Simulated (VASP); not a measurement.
Output of a VASP run:

File OSZICAR:
```
...
DAV:   5    -0.228616363513E+02    0.12022E-05   -0.28494E-05  1532   0.379E-02    0.261E-02
DAV:   6    -0.228616362053E+02    0.14601E-06   -0.37538E-06  1567   0.120E-02
   4 F= -.22861636E+02 E0= -.22861636E+02  d E =-.695803E-02
       N       E                     dE             d eps       ncg     rms          rms(c)
DAV:   1    -0.228340614534E+02    0.27575E-01   -0.63035E+00  1140   0.200E+01    0.262E+00
DAV:   2    -0.228674970902E+02   -0.33436E-01   -0.35491E-01  1497   0.460E+00    0.100E+00
DAV:   3    -0.228666662356E+02    0.83085E-03   -0.57940E-03  1427   0.666E-01    0.501E-01
DAV:   4    -0.228667096332E+02   -0.43398E-04   -0.15274E-03  1616   0.228E-01    0.120E-01
DAV:   5    -0.228667048292E+02    0.48040E-05   -0.12203E-04  1511   0.786E-02    0.554E-02
DAV:   6    -0.228667042276E+02    0.60161E-06   -0.16655E-05  1637   0.252E-02    0.272E-02
DAV:   7    -0.228667043592E+02   -0.13164E-06   -0.21175E-06  1141   0.103E-02
   5 F= -.22866704E+02 E0= -.22866704E+02  d E =-.120262E-01
       N       E                     dE             d eps       ncg     rms          rms(c)
DAV:   1    -0.228619967471E+02    0.47075E-02   -0.12437E+00  1140   0.895E+00    0.110E+00
DAV:   2    -0.228680514996E+02   -0.60548E-02   -0.69474E-02  1553   0.204E+00    0.446E-01
DAV:   3    -0.228678969252E+02    0.15457E-03   -0.15286E-03  1490   0.332E-01    0.221E-01
DAV:   4    -0.228678701851E+02    0.26740E-04   -0.28981E-04  1637   0.102E-01    0.848E-02
DAV:   5    -0.228678688806E+02    0.13045E-05   -0.30273E-05  1490   0.462E-02    0.234E-02
DAV:   6    -0.228678687752E+02    0.10542E-06   -0.52043E-06  1476   0.148E-02
   6 F= -.22867869E+02 E0= -.22867869E+02  d E =-.116442E-02
       N       E                     dE             d eps       ncg     rms          rms(c)
DAV:   1    -0.228676057412E+02    0.26314E-03   -0.12543E-01  1140   0.284E+00    0.349E-01
DAV:   2    -0.228682142553E+02   -0.60851E-03   -0.69485E-03  1539   0.647E-01    0.145E-01
DAV:   3    -0.228681984925E+02    0.15763E-04   -0.15368E-04  1490   0.105E-01    0.721E-02
DAV:   4    -0.228681960415E+02    0.24510E-05   -0.30127E-05  1630   0.328E-02    0.264E-02
DAV:   5    -0.228681959721E+02    0.69406E-07   -0.30133E-06  1438   0.146E-02
   7 F= -.22868196E+02 E0= -.22868196E+02  d E =-.149161E-02
       N       E                     dE             d eps       ncg     rms          rms(c)
DAV:   1    -0.228682555237E+02   -0.59482E-04   -0.21140E-02  1182   0.924E-01    0.151E-01
DAV:   2    -0.228683438125E+02   -0.88289E-04   -0.10320E-03  1665   0.232E-01    0.886E-02
DAV:   3    -0.228683366376E+02    0.71750E-05   -0.22327E-05  1539   0.362E-02    0.472E-02
DAV:   4    -0.228683354109E+02    0.12267E-05   -0.97997E-06  1672   0.186E-02    0.934E-03
DAV:   5    -0.228683353574E+02    0.53438E-07   -0.76752E-07   976   0.645E-03
   8 F= -.22868335E+02 E0= -.22868335E+02  d E =-.139385E-03
       N       E                     dE             d eps       ncg     rms          rms(c)
DAV:   1    -0.228683359510E+02   -0.54017E-06   -0.29753E-03  1196   0.346E-01    0.574E-02
DAV:   2    -0.228683483427E+02   -0.12392E-04   -0.14657E-04  1658   0.870E-02    0.324E-02
DAV:   3    -0.228683472762E+02    0.10665E-05   -0.30220E-06  1412   0.135E-02    0.172E-02
DAV:   4    -0.228683469858E+02    0.29037E-06   -0.12935E-06   990   0.731E-03
   9 F= -.22868347E+02 E0= -.22868347E+02  d E =-.151014E-03
```

File OUTCAR:
```
------------------------ aborting loop because EDIFF is reached ----------------------------------------
  FORCE on cell =-STRESS in cart. coord.  units (eV):
  Direction    XX          YY          ZZ          XY          YZ          ZX
  --------------------------------------------------------------------------------------
  Total       -0.8364305     -0.8315130      0.4791429     -0.0023813     -0.0093013     -0.0086347
  in kB      -18.9164777    -18.8052640     10.8361619     -0.0538557     -0.2103560     -0.1952789
  external PRESSURE =      -8.9618599 kB  Pullay stress =       0.0000000 kB
  volume of cell :       70.84
      direct lattice vectors                 reciprocal lattice vectors
     1.851300000 -3.206545000  0.000000000     0.270080484 -0.155931072  0.000000000
     1.851300000  3.206545000  0.000000000     0.270080484  0.155931072  0.000000000
     0.000000000  0.000000000  5.967000000     0.000000000  0.000000000  0.167588403
  FREE ENERGIE OF THE ION-ELECTRON SYSTEM (eV)
  ---------------------------------------------------
  free  energy   TOTEN  =       -22.8683469858 eV

  energy  without entropy=      -22.8683469858  energy(sigma->0) =      -22.86834699

 reached required accuracy - stopping structural energy minimisation
```
(Selected blocks of OUTCAR.)

**POSCAR**
```
HfS2
1
    1.8513000000    -3.2065450000     0.0000000000
    1.8513000000     3.2065450000     0.0000000000
    0.0000000000     0.0000000000     5.9670000000
Hf S
1 2
Direct
  0.0246131045   0.0402062117   0.0000000000
  0.3333330000   0.6666670000   0.2500000000
  0.6666670000   0.3333330000   0.7500000000
```

Problem. Write an INCAR and KPOINTS that could have produced this output.

Solution. One answer among several that fit: the input of the run itself, PBE GGA, plane waves, VASP's PBE PAW potentials (set 64).

**INCAR**
```
# general
SYSTEM  = HfS2
PREC    = Accurate
ENCUT   = 400   # plane-wave cut-off (eV)
LREAL   = .FALSE.
LASPH   = .TRUE.   # aspherical one-centre terms

# electronic loop
EDIFF   = 1E-6   # SCF stop (eV)
NELM    = 100
ALGO    = Normal
LMAXMIX = 6

# smearing
ISMEAR  = 0   # Gaussian
SIGMA   = 0.05   # width (eV)

# functional
GGA     = PE   # PBE

# ions
IBRION  = 2   # conjugate gradients
NSW     = 40
ISIF    = 2   # forces and stress, cell fixed
EDIFFG  = -0.01   # ionic stop

# output
LWAVE   = .FALSE.
LCHARG  = .FALSE.
```

**KPOINTS**
```
Automatic mesh
0
Gamma
5 5 3
0 0 0
```

POTCAR, in this order: Hf_pv S (PBE.64 set). Program: vasp_std.

The compound is HfS2 in the 1T layered structure. In the starting cell atoms are displaced from their ideal sites. This run relaxes the ions in a fixed cell.
